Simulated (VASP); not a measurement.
# NaMg2Cl5 in VASP: further runs, part 2 of 2

VASP 6.6.1.

## 3. Relaxation of cell and atoms, PBE

This run uses another cell than the first one, of 24.96 Å³/atom.

Contents of INCAR:

```
PREC = Accurate ; ENCUT = 600
EDIFF = 1E-6 ; ISMEAR = 0
SIGMA = 0.1 ; LREAL = Auto
LASPH = T ; NELM = 60
ALGO = Normal ; ISIF = 3
LWAVE = F ; LCHARG = F
GGA = PE ; IBRION = 2
NSW = 90 ; EDIFFG = -0.04
ISYM = 0
```

Contents of KPOINTS:

```
Automatic mesh
0
Gamma
  1 1 1
  0.25 0.25 0.25
```

Contents of POSCAR:

```
NaMg2Cl5
1.0
    8.4867630000     -0.1409510000      0.2958770000
   -0.1409510000      8.3834470000      0.0484200000
    0.2958770000      0.0484200000      8.4326000000
Na Cl Mg
3 15 6
Direct
    0.5137981275      0.4314415246      0.9048328057
    0.8887126012      0.3617091247      0.6091469895
    0.1935689675      0.0752109116      0.8632781494
    0.0203093533      0.0527588464      0.5920149735
    0.0714900854      0.6206114861      0.4628870436
    0.7277077532      0.8909828927      0.3172073333
    0.3388891107      0.9112245250      0.4182128465
    0.7374119252      0.8303214359      0.9277191821
    0.4150284931      0.6030265672      0.1643501069
    0.3542412881      0.3792175347      0.6128590556
    0.0964482848      0.8509397537      0.1322003119
    0.7489457036      0.2990257060      0.3125606961
    0.3487748838      0.7849116034      0.8148627543
    0.4848124139      0.1470015138      0.0813429783
    0.6350675360      0.6140066977      0.6258533497
    0.1607504900      0.2588892042      0.2685475442
    0.0269957974      0.4674031772      0.9374564393
    0.6114665841      0.1124856628      0.6615124676
    0.7724738578      0.8868886950      0.6277715458
    0.5098523037      0.1739721970      0.4045875151
    0.4847563295      0.8711738911      0.0522180373
    0.3505797433      0.6656323916      0.5540242541
    0.9504414676      0.0661027077      0.3005751239
    0.1050479001      0.5490590884      0.1932095358
```

Potentials or basis: VASP PAW PBE potentials, release 64 (Na_pv, Cl, Mg).

On the command line:

```sh
$ cat potpaw_PBE.64/Na_pv/POTCAR potpaw_PBE.64/Cl/POTCAR potpaw_PBE.64/Mg/POTCAR > POTCAR
$ mpirun -np 1 vasp_std > vasp.out
```

It took 40 min on 1 thread of Intel Xeon 6975P-C (Granite Rapids), shared host; peak memory 0.8 GiB.

The run converged. Its results:

| Property | Result |
| --- | --- |
| Free energy | -82.2699 eV |
| Relaxed volume | 26.24 Å³/atom |
| Relaxed cell | a = 9.761 Å, b = 7.992 Å, c = 8.143 Å, α = 95.02°, β = 85.61°, γ = 93.74° |
| Space group after relaxing (to 0.1 Å) | P1 (No. 1) |
| Energy gained by relaxing | 66.5 meV/atom |
| Ionic steps | 50 |
| Pressure after relaxing | 0.0 GPa |
| Largest force after relaxing | 0.034 eV/Å |

Forces in eV/Å, atoms in the order of the input:
```
Na   0.001 -0.009 -0.015
Na  -0.009  0.012  0.012
Na  -0.007 -0.014  0.018
Cl  -0.022 -0.008 -0.021
Cl   0.004  0.001 -0.001
Cl  -0.015  0.024 -0.017
Cl  -0.007  0.003  0.013
Cl  -0.004  0.004  0.004
Cl   0.007 -0.017 -0.007
Cl   0.007 -0.006  0.002
Cl   0.026 -0.008  0.013
Cl   0.017 -0.028  0.006
Cl  -0.010  0.025  0.010
Cl  -0.009 -0.011 -0.003
Cl  -0.007 -0.013 -0.007
Cl  -0.002 -0.001  0.013
Cl   0.002 -0.018 -0.004
Cl   0.001  0.010  0.002
Mg   0.004  0.001 -0.011
Mg   0.010  0.023  0.022
Mg   0.017  0.010 -0.007
Mg  -0.003  0.005  0.005
Mg   0.002  0.021 -0.027
Mg  -0.003 -0.005 -0.002
```

The path:
| step | energy change (eV) | largest force (eV/Å) | pressure (GPa) | volume (Å³) |
| --- | --- | --- | --- | --- |
| 1 | 0.0000 | 1.0195 | 0.07 | 599.04 |
| 3 | -0.6469 | 0.6335 | -0.17 | 601.19 |
| 5 | -0.9219 | 0.4463 | 0.35 | 591.23 |
| 7 | -1.0597 | 0.4002 | -0.43 | 600.97 |
| 9 | -1.1916 | 0.2739 | 0.53 | 587.19 |
| 11 | -1.2782 | 0.2268 | -0.15 | 597.84 |
| 13 | -1.3313 | 0.2553 | 0.15 | 595.17 |
| 15 | -1.3718 | 0.2002 | -0.13 | 602.67 |
| 17 | -1.4101 | 0.1513 | 0.25 | 599.67 |
| 19 | -1.4315 | 0.1735 | -0.12 | 606.98 |
| 21 | -1.4473 | 0.0987 | 0.11 | 604.87 |
| 23 | -1.4666 | 0.1061 | -0.14 | 610.66 |
| 25 | -1.4799 | 0.1189 | 0.19 | 607.25 |
| 27 | -1.4977 | 0.1537 | -0.08 | 614.17 |
| 29 | -1.5152 | 0.1158 | 0.10 | 614.69 |
| 31 | -1.5283 | 0.1193 | -0.10 | 620.56 |
| 33 | -1.5414 | 0.0845 | 0.17 | 618.32 |
| 35 | -1.5497 | 0.0958 | -0.07 | 623.30 |
| 37 | -1.5601 | 0.0975 | 0.06 | 622.77 |
| 39 | -1.5693 | 0.1146 | -0.11 | 626.97 |
| 41 | -1.5759 | 0.0766 | 0.07 | 625.23 |
| 43 | -1.5815 | 0.0910 | -0.07 | 628.54 |
| 45 | -1.5855 | 0.0764 | 0.04 | 627.92 |
| 47 | -1.5901 | 0.0688 | -0.05 | 629.96 |
| 49 | -1.5932 | 0.0698 | 0.06 | 628.56 |
| 50 | -1.5958 | 0.0338 | -0.01 | 629.83 |

Final structure:
```cif
data_structure
_symmetry_space_group_name_H-M 'P 1'
_symmetry_Int_Tables_number 1
_cell_length_a 9.7609
_cell_length_b 7.9917
_cell_length_c 8.1432
_cell_angle_alpha 95.016
_cell_angle_beta 85.608
_cell_angle_gamma 93.737
_cell_volume 629.83
loop_
_atom_site_label
_atom_site_type_symbol
_atom_site_fract_x
_atom_site_fract_y
_atom_site_fract_z
_atom_site_occupancy
Na1 Na 0.49003 0.41337 0.85550 1
Na2 Na 0.92874 0.39142 0.62776 1
Na3 Na 0.13000 0.07584 0.90140 1
Cl1 Cl 0.96995 0.02215 0.62141 1
Cl2 Cl 0.11991 0.61779 0.47207 1
Cl3 Cl 0.72507 0.90504 0.35676 1
Cl4 Cl 0.38983 0.91837 0.39070 1
Cl5 Cl 0.70103 0.83112 0.95074 1
Cl6 Cl 0.38025 0.58415 0.12838 1
Cl7 Cl 0.36996 0.34946 0.54210 1
Cl8 Cl 0.03743 0.81915 0.13005 1
Cl9 Cl 0.80370 0.31172 0.33522 1
Cl10 Cl 0.33695 0.84509 0.81566 1
Cl11 Cl 0.50699 0.17464 0.11432 1
Cl12 Cl 0.61104 0.62741 0.60381 1
Cl13 Cl 0.13820 0.23060 0.22938 1
Cl14 Cl 0.07480 0.42234 0.89635 1
Cl15 Cl 0.63627 0.17152 0.69345 1
Mg1 Mg 0.72715 0.89882 0.66570 1
Mg2 Mg 0.56666 0.17519 0.40383 1
Mg3 Mg 0.46780 0.87195 0.07137 1
Mg4 Mg 0.36475 0.65982 0.54237 1
Mg5 Mg 0.94650 0.05023 0.32024 1
Mg6 Mg 0.12455 0.53680 0.17067 1
```

Levels at points of the mesh, in eV from the Fermi level:
```
           k point  band 65  band 66  band 67  band 68  band 69  band 70  band 71  band 72  band 73  band 74
(0.25, 0.25, 0.25)    -0.84    -0.77    -0.70    -0.65    -0.51     4.61     5.34     5.57     5.67     5.85
```

Caveat: the k points lie up to 0.79 Å⁻¹ apart in the final cell.

## 4. Molecular dynamics, PBE

This run uses another cell than the first one, of 24.96 Å³/atom.

Contents of INCAR:

```
PREC = Accurate ; ENCUT = 520
EDIFF = 1E-5 ; ISMEAR = -1
SIGMA = 0.1379 ; LREAL = Auto
LASPH = True ; NELM = 60
ALGO = Normal ; ISIF = 2
LWAVE = False ; LCHARG = False
GGA = PE ; ISYM = 0
IBRION = 0 ; NSW = 40
POTIM = 3.0 ; TEBEG = 1600.0
TEEND = 1600.0 ; NELMIN = 4
RANDOM_SEED = 26635 0 0 ; MDALGO = 3
LANGEVIN_GAMMA = 30 30 30
```

Contents of KPOINTS:

```
Automatic mesh
0
Gamma
  1 1 1
```

Contents of POSCAR:

```
NaMg2Cl5
1.0
    8.4867630000     -0.1409510000      0.2958770000
   -0.1409510000      8.3834470000      0.0484200000
    0.2958770000      0.0484200000      8.4326000000
Na Cl Mg
3 15 6
Direct
    0.6303343484      0.3811579918      0.7917264006
    0.0765859120      0.4731552135      0.7280050066
    0.9459346203      0.9190436681      0.8874668067
    0.8709980888      0.1301637113      0.7031523731
    0.1218832453      0.6315278722      0.4260070722
    0.7077423208      0.9074655989      0.3367600181
    0.4127882264      0.8646451326      0.2935429754
    0.6407482882      0.0445683150      0.0022093107
    0.6092496103      0.4735156704      0.0894717050
    0.2576637353      0.3418977028      0.5769773547
    0.0447670848      0.8993055306      0.1858392386
    0.5926144871      0.2902704178      0.4334947902
    0.4053644960      0.5854598333      0.7901514929
    0.3292476808      0.1753465772      0.1846618502
    0.7580004622      0.7074089672      0.6211753861
    0.9654796802      0.2205274505      0.3410148879
    0.0915167104      0.2347194159      0.9730413990
    0.3083942421      0.0023928596      0.7847944357
    0.6141369935      0.9355355204      0.7535602166
    0.3462572045      0.1181511450      0.4667091515
    0.8226264378      0.7506726482      0.1537574849
    0.4465586944      0.5822664714      0.5123893101
    0.8802997934      0.3119959964      0.1164088385
    0.2591512004      0.5541314359      0.2149967186
```

On the command line:

```sh
$ cat potpaw_PBE.64/Na_pv/POTCAR potpaw_PBE.64/Cl/POTCAR potpaw_PBE.64/Mg/POTCAR > POTCAR
$ mpirun -np 1 vasp_gam > vasp.out
```

Run time: 17 min. Hardware: 1 thread of Intel Xeon 6975P-C (Granite Rapids), shared host; peak memory 0.67 GiB.

The path:
| step | potential energy change (eV) | largest force (eV/Å) | pressure (GPa) | volume (Å³) | temperature (K) |
| --- | --- | --- | --- | --- | --- |
| 1 | 0.0000 | 2.4218 | 2.92 | 599.04 | 1529 |
| 2 | 0.0586 | 2.4068 | 2.80 | 599.04 | 1561 |
| 3 | 0.0400 | 2.3563 | 2.75 | 599.04 | 1626 |
| 4 | -0.0455 | 2.3527 | 2.71 | 599.04 | 1632 |
| 5 | -0.1515 | 2.3283 | 2.66 | 599.04 | 1668 |
| 6 | -0.3204 | 2.4346 | 2.60 | 599.04 | 1768 |
| 7 | -0.5952 | 2.5401 | 2.53 | 599.04 | 1878 |
| 8 | -0.7865 | 2.5968 | 2.52 | 599.04 | 1784 |
| 9 | -0.9679 | 2.6772 | 2.56 | 599.04 | 1715 |
| 10 | -1.2859 | 2.7822 | 2.58 | 599.04 | 1753 |
| 11 | -1.6859 | 2.8492 | 2.59 | 599.04 | 2046 |
| 12 | -2.0822 | 2.8731 | 2.73 | 599.04 | 2201 |
| 13 | -2.4292 | 2.8308 | 2.89 | 599.04 | 2154 |
| 14 | -2.8739 | 2.7809 | 2.97 | 599.04 | 2310 |
| 15 | -3.3702 | 2.6472 | 2.96 | 599.04 | 2472 |
| 16 | -3.8106 | 2.7640 | 3.00 | 599.04 | 2325 |
| 17 | -4.2169 | 3.5242 | 3.00 | 599.04 | 2181 |
| 18 | -4.6482 | 3.9024 | 2.97 | 599.04 | 2299 |
| 19 | -5.1095 | 3.9440 | 2.81 | 599.04 | 2294 |
| 20 | -5.5596 | 3.4710 | 2.68 | 599.04 | 2230 |
| 21 | -5.8989 | 2.9564 | 2.54 | 599.04 | 2229 |
| 22 | -6.1435 | 2.6510 | 2.43 | 599.04 | 2164 |
| 23 | -6.2958 | 2.5682 | 2.39 | 599.04 | 2244 |
| 24 | -6.4908 | 2.3414 | 2.42 | 599.04 | 2286 |
| 25 | -6.6924 | 2.2392 | 2.46 | 599.04 | 2223 |
| 26 | -6.8269 | 2.1207 | 2.61 | 599.04 | 2242 |
| 27 | -6.9374 | 2.4006 | 2.87 | 599.04 | 2258 |
| 28 | -7.0000 | 2.6173 | 3.10 | 599.04 | 2024 |
| 29 | -7.0384 | 2.8476 | 3.35 | 599.04 | 1794 |
| 30 | -7.1793 | 2.8490 | 3.58 | 599.04 | 1794 |
| 31 | -7.3471 | 2.7005 | 3.79 | 599.04 | 1841 |
| 32 | -7.4934 | 2.4973 | 4.10 | 599.04 | 1645 |
| 33 | -7.6231 | 3.1676 | 4.24 | 599.04 | 1525 |
| 34 | -7.7158 | 4.0336 | 4.37 | 599.04 | 1529 |
| 35 | -7.7376 | 4.4331 | 4.53 | 599.04 | 1705 |
| 36 | -7.6583 | 4.3689 | 4.70 | 599.04 | 1701 |
| 37 | -7.6184 | 3.6575 | 4.76 | 599.04 | 1638 |
| 38 | -7.6293 | 2.7693 | 4.72 | 599.04 | 1681 |
| 39 | -7.5025 | 2.7558 | 4.68 | 599.04 | 1675 |
| 40 | -7.4469 | 3.0289 | 4.53 | 599.04 | 1601 |

Caveat: the k points lie up to 0.75 Å⁻¹ apart.

## 5. Overview

| task | cell | k mesh | cutoff (eV) | smearing | pressure (GPa) | largest force (eV/Å) |
| --- | --- | --- | --- | --- | --- | --- |
| single point | a = 9.698, b = 8.011, c = 8.221 Å, angles 95.3, 85.5, 93.7°, 24 atoms, atomic positions A | 1 × 1 × 1, shifted | 520 | gaussian 0.1 eV | -0.1 | 0.03 |
| relaxation of cell and atoms | relaxed from a = 8.493, b = 8.385, c = 8.438 Å, angles 89.4, 86.0, 91.9°, 24 atoms, atomic positions B | 1 × 1 × 1, shifted | 600 | gaussian 0.1 eV | 0.0 | 0.03 |
| molecular dynamics | a = 8.493, b = 8.385, c = 8.438 Å, angles 89.4, 86.0, 91.9°, 24 atoms, atomic positions C | 1 × 1 × 1 | 520 | fermi-dirac 0.1379 eV | - | - |

Alike in all rows: level PBE; potentials or basis VASP PAW PBE potentials, release 64 (Na_pv, Cl, Mg); no spin polarisation.

Caveats: all runs use coarse meshes.

Absolute energies hang on the potentials; compare differences alone.
